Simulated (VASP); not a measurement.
Consider the following.

```yaml
crystal:
  lattice:
    - [4.25015, 0.00000, 0.00000]
    - [-2.12508, 3.68074, 0.00000]
    - [0.00000, 0.00000, 6.72273]
  atoms:
    - { symbol: Dy, position: [0.00000, 0.00000, 0.00000] }
    - { symbol: Al, position: [0.66667, 0.33333, 0.35720] }
    - { symbol: Al, position: [0.33333, 0.66667, 0.64280] }
    - { symbol: Si, position: [0.66667, 0.33333, 0.73936] }
    - { symbol: Si, position: [0.33333, 0.66667, 0.26064] }
```

The numbers are results of PBEsol GGA, VASP's PBE PAW potentials (set 64) (plane waves; VASP), not measurements. Run with 300 eV cut-off, 8×8×4 Γ-centred mesh, Fermi-Dirac smearing of 0.10 eV, potentials Dy Al Si.

At this cut-off the stress carries a Pulay error, which pulls relaxed volumes low. The run has a spin-polarised start, with one Dy per cell and so ferromagnetic order. The Dy 4f electrons are in the valence, with no Hubbard U and no spin–orbit coupling: the moments are spin only, without Dy's large orbital part, and a semilocal functional describes such an open 4f shell poorly.

Problem. Predict the cell moment, energy per atom (σ→0), pressure, largest force, band gap (on the k-mesh) with the smallest direct gap where there is one.

Solution. 
| Quantity | Value |
|---|---|
| band gap (on the k-mesh) | none (metal, semimetal or under 0.01 eV) |
| cell moment | 4.56 μB |
| energy per atom (σ→0) | -5.943 eV/atom |
| pressure | -4.38 GPa |
| largest force | 0.00430 Ry/bohr |

Problem. Give the moment on each site (PAW-sphere projection).

Solution. 
```tsv
site	moment (μB)
Dy1	4.54
Al2	-0.01
Al3	-0.01
Si4	-0.01
Si5	-0.01
```

The structure comes from a computed database's Al2DySi2 entry, with the cell rescaled, so the pressure isn't that of the equilibrium cell; how it stands against other phases isn't given here. The cell was not relaxed at this level.
